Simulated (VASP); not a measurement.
Level of theory: PBE GGA, VASP's PBE PAW potentials (set 64) (plane waves; VASP).

Gaps are without spin-orbit coupling. The cells were relaxed with plain PBE, without a dispersion correction, so the layers of PtS2 and PbI2 and the chains of SiS2 lie too far apart, which can shift their gaps markedly from those at the real spacing.

Q: Order these relaxed crystals by band gap, smallest first: Li2S, Fm-3m (225); SiS2, Ibam (72); PbI2, P-3m1 (164); PtS2, P-3m1 (164).

A: PtS2, P-3m1 (164) (1.39 eV), PbI2, P-3m1 (164) (2.42 eV), SiS2, Ibam (72) (3.08 eV), Li2S, Fm-3m (225) (3.39 eV)
